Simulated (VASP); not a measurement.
Calculation: PBE GGA, VASP's PBE PAW potentials (set 64) (plane waves; VASP 6.6.1).

The input files of a VASP run:

INCAR:
```
ALGO = Normal
DIPOL = 0.5 0.5 0.5
EDIFF = 1E-6
ENCUT = 450
GGA = PE
IDIPOL = 3
ISMEAR = 1
LASPH = .True.
LCHARG = .False.
LDIPOL = .True.
LORBIT = 11
LREAL = .False.
LVHAR = .True.
LWAVE = .False.
NELM = 100
NELMIN = 4
PREC = Normal
SIGMA = 0.1
SYSTEM = Li(110) slab
```

POSCAR:
```
Li(110) slab
1.0
  2.9696902046   0.0000000000   0.0000000000
 -0.9898964073   2.7998503936   0.0000000000
  0.0000000000   0.0000000000  24.4372296860
Li
4
direct
  0.7500000000   0.2500000000   0.3524812153
  0.2500000000   0.7500000000   0.4492941745
  0.7500000000   0.2500000000   0.5507058255
  0.2500000000   0.7500000000   0.6475187847
```

File KPOINTS:
```
Automatic mesh
0
Gamma
10 10 1
0 0 0
```

POTCAR, in this order: Li_sv (PBE.64 set). Program: vasp_std. Read from the step before: WAVECAR.

What VASP printed:

### OSZICAR
```
       N       E                     dE             d eps       ncg     rms          rms(c)
DAV:   1    -0.709858841440E+01   -0.70986E+01   -0.53717E-05   736   0.316E-02    0.521E-03
DAV:   2    -0.709858513496E+01    0.32794E-05   -0.15700E-05   756   0.203E-02    0.271E-03
DAV:   3    -0.709858431665E+01    0.81831E-06   -0.21396E-06   626   0.660E-03    0.149E-03
DAV:   4    -0.709858421422E+01    0.10243E-06   -0.95421E-07   482   0.436E-03
   1 F= -.70985842E+01 E0= -.70989920E+01  d E =0.122327E-02
```

**OUTCAR**
```
------------------------ aborting loop because EDIFF is reached ----------------------------------------
  FORCE on cell =-STRESS in cart. coord.  units (eV):
  Direction    XX          YY          ZZ          XY          YZ          ZX
  --------------------------------------------------------------------------------------
  Total       -0.4391158     -0.5546906     -0.8470676     -0.1634478      0.0000000     -0.0000000
  in kB       -3.4625153     -4.3738456     -6.6792960     -1.2888182      0.0000000     -0.0000000
  external PRESSURE =      -4.8385523 kB  Pullay stress =       0.0000000 kB
  volume of cell :      203.19
      direct lattice vectors                 reciprocal lattice vectors
     2.969690205  0.000000000  0.000000000     0.336735461  0.119053941  0.000000000
    -0.989896407  2.799850394  0.000000000     0.000000000  0.357161941  0.000000000
     0.000000000  0.000000000 24.437229686     0.000000000  0.000000000  0.040921169
 POSITION                                       TOTAL-FORCE (eV/Angst)
 -----------------------------------------------------------------------------------
      1.97979      0.69996      8.61366        -0.000000     -0.000000      0.010546
      0.00000      2.09989     10.97950        -0.000000      0.000000      0.020899
      1.97979      0.69996     13.45772         0.000000     -0.000000     -0.020899
      0.00000      2.09989     15.82357         0.000000      0.000000     -0.010546
 -----------------------------------------------------------------------------------
    total drift:                               -0.000000      0.000000      0.000000
  FREE ENERGIE OF THE ION-ELECTRON SYSTEM (eV)
  ---------------------------------------------------
  free  energy   TOTEN  =        -7.0985842142 eV

  energy  without entropy=       -7.0998074858  energy(sigma->0) =       -7.09899197

 total charge

# of ion       s       p       d       tot
------------------------------------------
    1        2.034   0.034   0.000   2.068
    2        2.031   0.042   0.000   2.072
    3        2.031   0.042   0.000   2.072
    4        2.034   0.034   0.000   2.068
--------------------------------------------------
tot          8.130   0.151   0.000   8.281
```
(Selected blocks of OUTCAR.)

At this cut-off the stress carries a Pulay error, which pulls relaxed volumes low.

The cell is a thin slab with vacuum, built from Li (bcc): (110) face.
